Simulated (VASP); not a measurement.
BP (relaxed from the zinc blende structure, space group F-43m) is relaxed at rising pressure, each step from the one before. Symmetry mostly holds the structure type, and other phases were not tried. The mesh follows the cell, and a change of mesh leaves a small step in the series.

Data:

```cif
data_B4P4
_chemical_formula_sum 'B4 P4'
_space_group_name_H-M_alt 'F-43m'
_space_group_IT_number 216
_space_group_name_Hall 'F -4 2 3'
_cell_length_a 4.52196
_cell_length_b 4.52196
_cell_length_c 4.52196
_cell_angle_alpha 90.000
_cell_angle_beta 90.000
_cell_angle_gamma 90.000
loop_
_atom_site_label
_atom_site_type_symbol
_atom_site_symmetry_multiplicity
_atom_site_Wyckoff_symbol
_atom_site_fract_x
_atom_site_fract_y
_atom_site_fract_z
_atom_site_occupancy
B1 B 4 a 0.00000 0.00000 0.00000 1
P1 P 4 d 0.75000 0.75000 0.75000 1
```
(The calculation used a cell of 2 atoms; values per cell refer to that cell.)

All values below come from PBEsol GGA, VASP's PBE PAW potentials (set 64) (plane waves; VASP). Run with 620 eV cut-off, 10×10×10 Γ-centred mesh, Gaussian smearing of 0.050 eV, potentials B P.

| P (GPa) | V (Å³/atom) | H − H(0) (eV/atom) | space group | k-mesh |
|---|---|---|---|---|
| 0 | 11.56 | 0.000 | F-43m | 10×10×10 |
| 5 | 11.23 | 0.356 | F-43m | 10×10×10 |
| 10 | 10.95 | 0.702 | F-43m | 10×10×10 |
| 20 | 10.48 | 1.370 | F-43m | 10×10×10 |
| 30 | 10.08 | 2.011 | F-43m | 10×10×10 |
| 45 | 9.58 | 2.929 | F-43m | 11×11×11 |

Pressures at which the relaxation failed are left out.

The structure was generated: BP was put into the zinc blende type (F-43m), which need not be its known phase.
